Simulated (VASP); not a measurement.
Level of theory: r2SCAN meta-GGA, VASP's PBE PAW potentials (set 64) (plane waves; VASP).

The input files of a VASP run:

**INCAR**
```
! general
SYSTEM  = H
PREC    = Accurate
ENCUT   = 530   ! plane-wave cut-off (eV)
LREAL   = .FALSE.   ! projection in real space or not
LASPH   = .TRUE.   ! aspherical one-centre terms

! electronic loop
EDIFF   = 1E-7
NELM    = 100
ALGO    = Normal   ! blocked Davidson
LMIXTAU = .TRUE.

! smearing
ISMEAR  = 1
SIGMA   = 0.1

! functional
METAGGA = R2SCAN

! ions
IBRION  = 6
NSW     = 1   ! most ionic steps
ISIF    = 3   ! ions, shape and volume
POTIM   = 0.015   ! step
NFREE   = 2

! output
LWAVE   = .FALSE.
LCHARG  = .FALSE.
```

**KPOINTS**
```
Automatic
0
G
  25 25 25
0 0 0
```

File POSCAR:
```
H
1
    0.0000000000     1.1290453290     1.1290453290
    1.1290453290     0.0000000000     1.1290453290
    1.1290453290     1.1290453290     0.0000000000
H
1
Direct
  0.0000000000   0.0000000000   0.0000000000
```

POTCAR, in this order: H (PBE.64 set). Program: vasp_std.

What VASP printed:

**OSZICAR**
```
...
       N       E                     dE             d eps       ncg     rms          rms(c)
DAV:   1    -0.209340922246E+01    0.71418E-03   -0.18875E-02 10540   0.115E+00    0.734E-02
DAV:   2    -0.209353225566E+01   -0.12303E-03   -0.53663E-04 10180   0.177E-01    0.424E-02
DAV:   3    -0.209351516128E+01    0.17094E-04   -0.63860E-04  9620   0.170E-01    0.157E-02
DAV:   4    -0.209375201853E+01   -0.23686E-03   -0.20776E-04  9496   0.100E-01    0.101E-03
DAV:   5    -0.209375190295E+01    0.11559E-06   -0.47064E-07 11804   0.773E-03    0.827E-04
DAV:   6    -0.209375242609E+01   -0.52314E-06   -0.91169E-08 10500   0.290E-03    0.292E-04
DAV:   7    -0.209375211422E+01    0.31187E-06   -0.10330E-07  9488   0.302E-03    0.613E-05
DAV:   8    -0.209375228649E+01   -0.17227E-06   -0.98028E-10  4820   0.334E-04    0.428E-05
DAV:   9    -0.209375215528E+01    0.13121E-06   -0.62393E-10  4760   0.256E-04    0.230E-05
DAV:  10    -0.209375224311E+01   -0.87834E-07   -0.84298E-10  4760   0.234E-04
   7 F= -.20937522E+01 E0= -.20937744E+01  d E =0.664887E-04
       N       E                     dE             d eps       ncg     rms          rms(c)
DAV:   1    -0.209424850750E+01   -0.49635E-03   -0.13639E-02 36588   0.950E-01    0.514E-02
DAV:   2    -0.209434412816E+01   -0.95621E-04   -0.17179E-04 34416   0.104E-01    0.312E-02
DAV:   3    -0.209429075826E+01    0.53370E-04   -0.26878E-04 33912   0.108E-01    0.843E-03
DAV:   4    -0.209442851533E+01   -0.13776E-03   -0.10006E-04 32736   0.664E-02    0.526E-04
DAV:   5    -0.209442860248E+01   -0.87155E-07   -0.34119E-07 42840   0.608E-03
   8 F= -.20944286E+01 E0= -.20944414E+01  d E =0.382743E-04
       N       E                     dE             d eps       ncg     rms          rms(c)
DAV:   1    -0.209415191819E+01    0.27660E-03   -0.11690E-02 38636   0.782E-01    0.705E-02
DAV:   2    -0.209430619075E+01   -0.15427E-03   -0.43044E-05 35116   0.633E-02    0.453E-02
DAV:   3    -0.209442386603E+01   -0.11768E-03   -0.11784E-04 38516   0.842E-02    0.106E-03
DAV:   4    -0.209442868021E+01   -0.48142E-05   -0.21049E-06 33868   0.160E-02    0.524E-04
DAV:   5    -0.209442850278E+01    0.17744E-06   -0.51091E-08 37104   0.278E-03    0.251E-04
DAV:   6    -0.209442871520E+01   -0.21242E-06   -0.16035E-08 28960   0.167E-03    0.454E-05
DAV:   7    -0.209442869329E+01    0.21905E-07   -0.48663E-09 16796   0.701E-04
   9 F= -.20944287E+01 E0= -.20944415E+01  d E =0.383360E-04
       N       E                     dE             d eps       ncg     rms          rms(c)
DAV:   1    -0.209515777293E+01   -0.72906E-03   -0.12599E-02 38052   0.812E-01    0.521E-02
DAV:   2    -0.209496979153E+01    0.18798E-03   -0.30412E-05 35296   0.546E-02    0.326E-02
DAV:   3    -0.209432201136E+01    0.64778E-03   -0.56604E-05 39284   0.582E-02    0.160E-03
DAV:   4    -0.209448750856E+01   -0.16550E-03   -0.27644E-06 33964   0.179E-02    0.803E-04
DAV:   5    -0.209439636684E+01    0.91142E-04   -0.11068E-06 33664   0.115E-02    0.692E-05
DAV:   6    -0.209442657631E+01   -0.30209E-04   -0.74566E-08 34316   0.336E-03    0.332E-05
DAV:   7    -0.209442876740E+01   -0.21911E-05   -0.25413E-09 17540   0.497E-04    0.157E-05
DAV:   8    -0.209442833760E+01    0.42980E-06   -0.36009E-11 16592   0.714E-05    0.134E-06
DAV:   9    -0.209442892968E+01   -0.59207E-06   -0.31738E-11 16504   0.596E-05    0.112E-06
DAV:  10    -0.209442888290E+01    0.46780E-07   -0.79969E-13 16428   0.885E-06
  10 F= -.20944289E+01 E0= -.20944417E+01  d E =0.383364E-04
       N       E                     dE             d eps       ncg     rms          rms(c)
DAV:   1    -0.209415264253E+01    0.27629E-03   -0.10716E-02 38280   0.785E-01    0.704E-02
DAV:   2    -0.209430301239E+01   -0.15037E-03   -0.42233E-05 35152   0.624E-02    0.453E-02
DAV:   3    -0.209442703180E+01   -0.12402E-03   -0.11766E-04 38816   0.841E-02    0.103E-03
DAV:   4    -0.209442882335E+01   -0.17915E-05   -0.18750E-06 34616   0.150E-02    0.537E-04
DAV:   5    -0.209442946770E+01   -0.64435E-06   -0.36495E-08 37900   0.244E-03    0.231E-04
DAV:   6    -0.209442871922E+01    0.74848E-06   -0.14932E-08 29100   0.162E-03    0.461E-05
DAV:   7    -0.209442890279E+01   -0.18357E-06   -0.51110E-09 16792   0.727E-04    0.821E-06
DAV:   8    -0.209442889351E+01    0.92747E-08   -0.33487E-11 16564   0.732E-05
  11 F= -.20944289E+01 E0= -.20944417E+01  d E =0.383360E-04
       N       E                     dE             d eps       ncg     rms          rms(c)
DAV:   1    -0.209429509447E+01    0.13381E-03   -0.11221E-02 38340   0.782E-01    0.523E-02
DAV:   2    -0.209437758438E+01   -0.82490E-04   -0.29345E-05 35640   0.539E-02    0.327E-02
DAV:   3    -0.209441826092E+01   -0.40677E-04   -0.45695E-05 39452   0.562E-02    0.129E-03
DAV:   4    -0.209443094400E+01   -0.12683E-04   -0.20029E-06 33920   0.160E-02    0.631E-04
DAV:   5    -0.209442657484E+01    0.43692E-05   -0.77490E-07 33800   0.102E-02    0.527E-05
DAV:   6    -0.209442899428E+01   -0.24194E-05   -0.19950E-08 34904   0.179E-03    0.170E-05
DAV:   7    -0.209442883903E+01    0.15524E-06   -0.13201E-09 16924   0.392E-04    0.981E-06
DAV:   8    -0.209442887267E+01   -0.33635E-07   -0.14100E-11 16488   0.470E-05
  12 F= -.20944289E+01 E0= -.20944417E+01  d E =0.383368E-04
       N       E                     dE             d eps       ncg     rms          rms(c)
DAV:   1    -0.209415265662E+01    0.27618E-03   -0.10331E-02 38360   0.769E-01    0.704E-02
DAV:   2    -0.209430307730E+01   -0.15042E-03   -0.41916E-05 35184   0.618E-02    0.453E-02
DAV:   3    -0.209442761086E+01   -0.12453E-03   -0.11756E-04 38644   0.841E-02    0.103E-03
DAV:   4    -0.209442869374E+01   -0.10829E-05   -0.19471E-06 34436   0.153E-02    0.528E-04
DAV:   5    -0.209442956434E+01   -0.87060E-06   -0.45532E-08 37760   0.266E-03    0.243E-04
DAV:   6    -0.209442868320E+01    0.88114E-06   -0.14608E-08 28496   0.162E-03    0.455E-05
DAV:   7    -0.209442889664E+01   -0.21344E-06   -0.49158E-09 16708   0.713E-04    0.833E-06
DAV:   8    -0.209442888411E+01    0.12530E-07   -0.34744E-11 16544   0.746E-05
  13 F= -.20944289E+01 E0= -.20944417E+01  d E =0.383360E-04
       N       E                     dE             d eps       ncg     rms          rms(c)
DAV:   1    -0.209476912625E+01   -0.34023E-03   -0.53608E-02  4752   0.188E+00    0.385E-02
DAV:   2    -0.209458284969E+01    0.18628E-03   -0.59797E-05  4328   0.768E-02    0.236E-02
DAV:   3    -0.209400276583E+01    0.58008E-03   -0.39896E-05  4920   0.613E-02    0.455E-04
DAV:   4    -0.209411286220E+01   -0.11010E-03   -0.68601E-06  4876   0.346E-02    0.325E-04
DAV:   5    -0.209411334543E+01   -0.48324E-06   -0.81673E-09  3820   0.921E-04    0.259E-04
DAV:   6    -0.209410995196E+01    0.33935E-05   -0.28297E-08  3836   0.157E-03    0.279E-05
DAV:   7    -0.209411257267E+01   -0.26207E-05   -0.22584E-08  4184   0.148E-03    0.128E-05
DAV:   8    -0.209411275098E+01   -0.17831E-06   -0.15354E-10  1872   0.128E-04    0.241E-06
DAV:   9    -0.209411270070E+01    0.50281E-07   -0.10582E-10  1852   0.956E-05
  14 F= -.20941127E+01 E0= -.20940619E+01  d E =-.152385E-03
       N       E                     dE             d eps       ncg     rms          rms(c)
DAV:   1    -0.209409962534E+01    0.13126E-04   -0.19157E-01  3992   0.353E+00    0.617E-03
DAV:   2    -0.209409872572E+01    0.89962E-06   -0.15105E-04  4452   0.124E-01    0.348E-03
DAV:   3    -0.209408694024E+01    0.11785E-04   -0.11263E-05  4824   0.441E-02    0.174E-03
DAV:   4    -0.209411344666E+01   -0.26506E-04   -0.27724E-06  4792   0.230E-02    0.412E-05
DAV:   5    -0.209411252679E+01    0.91986E-06   -0.59518E-08  5008   0.235E-03    0.225E-05
DAV:   6    -0.209411272844E+01   -0.20165E-06   -0.62436E-09  2132   0.766E-04    0.167E-05
DAV:   7    -0.209411271681E+01    0.11633E-07   -0.35729E-11  1892   0.696E-05
  15 F= -.20941127E+01 E0= -.20940619E+01  d E =-.152385E-03
```

OUTCAR:
```
------------------------ aborting loop because EDIFF is reached ----------------------------------------
  FORCE on cell =-STRESS in cart. coord.  units (eV):
  Direction    XX          YY          ZZ          XY          YZ          ZX
  --------------------------------------------------------------------------------------
  Total        0.0236474      0.0236474      0.0236474      0.0000000      0.0000000      0.0000000
  in kB       13.1622479     13.1622479     13.1622479      0.0000000      0.0000000      0.0000000
  external PRESSURE =      13.1622479 kB  Pullay stress =       0.0000000 kB
  volume of cell :        2.88
      direct lattice vectors                 reciprocal lattice vectors
     0.000000000  1.129045329  1.129045329    -0.442852016  0.442852016  0.442852016
     1.129045329  0.000000000  1.129045329     0.442852016 -0.442852016  0.442852016
     1.129045329  1.129045329  0.000000000     0.442852016  0.442852016 -0.442852016
 POSITION                                       TOTAL-FORCE (eV/Angst)
 -----------------------------------------------------------------------------------
     -0.01500      0.00000      0.00000        -0.000000     -0.000000     -0.000000
 -----------------------------------------------------------------------------------
    total drift:                                0.000001     -0.000000     -0.000000
  FREE ENERGIE OF THE ION-ELECTRON SYSTEM (eV)
  ---------------------------------------------------
  free  energy   TOTEN  =        -2.0941127168 eV

  energy  without entropy=       -2.0939603322  energy(sigma->0) =       -2.09406192

   1 f/i=    0.000000 THz     0.000000 2PiTHz    0.000000 cm-1     0.000000 meV
             X         Y         Z           dx          dy          dz
      0.000000  0.000000  0.000000     0.636881   -0.770962    0.000000

   2 f/i=    0.000000 THz     0.000000 2PiTHz    0.000000 cm-1     0.000000 meV
             X         Y         Z           dx          dy          dz
      0.000000  0.000000  0.000000    -0.770962   -0.636881    0.000000

   3 f/i=    0.000000 THz     0.000000 2PiTHz    0.000000 cm-1     0.000000 meV
             X         Y         Z           dx          dy          dz
      0.000000  0.000000  0.000000     0.000000    0.000000    1.000000

 ELASTIC MODULI CONTR FROM IONIC RELAXATION (kBar)
 Direction    XX          YY          ZZ          XY          YZ          ZX
 --------------------------------------------------------------------------------
 XX           0.0000      0.0000      0.0000      0.0000      0.0000      0.0000
 YY           0.0000      0.0000      0.0000      0.0000      0.0000      0.0000
 ZZ           0.0000      0.0000      0.0000      0.0000      0.0000      0.0000
 XY           0.0000      0.0000      0.0000      0.0000      0.0000      0.0000
 YZ           0.0000      0.0000      0.0000      0.0000      0.0000      0.0000
 ZX           0.0000      0.0000      0.0000      0.0000      0.0000      0.0000
 --------------------------------------------------------------------------------

 TOTAL ELASTIC MODULI (kBar)
 Direction    XX          YY          ZZ          XY          YZ          ZX
 --------------------------------------------------------------------------------
 XX        1692.6560    934.8605    934.8605     -0.0000      0.0000     -0.0000
 YY         934.8605   1692.6560    934.8605     -0.0000      0.0000      0.0000
 ZZ         934.8605    934.8605   1692.6560      0.0000      0.0000     -0.0000
 XY          -0.0000     -0.0000      0.0000   -345.5773      0.0000      0.0000
 YZ           0.0000      0.0000      0.0000      0.0000   -345.5773      0.0000
 ZX          -0.0000      0.0000     -0.0000      0.0000      0.0000   -345.5773
 --------------------------------------------------------------------------------
```
(Selected blocks of OUTCAR.)

Finite-difference elastic constants of metals are sensitive to mesh and smearing; shear constants can be off by tens of GPa.

The structure comes from a measured H entry (Fm-3m) of the Crystallography Open Database, whose conditions weren't checked. Solid hydrogen consists of H2 molecules, but here each site holds a single H atom. Relaxing this cell first changed the volume by -91 % and gave a hypothetical monatomic fcc metal, run without spin polarisation. Its elastic constants aren't those of real solid hydrogen. The negative shear constant is no larger than the possible error from mesh and smearing, which weren't converged here, so it doesn't settle whether this cell is mechanically unstable.
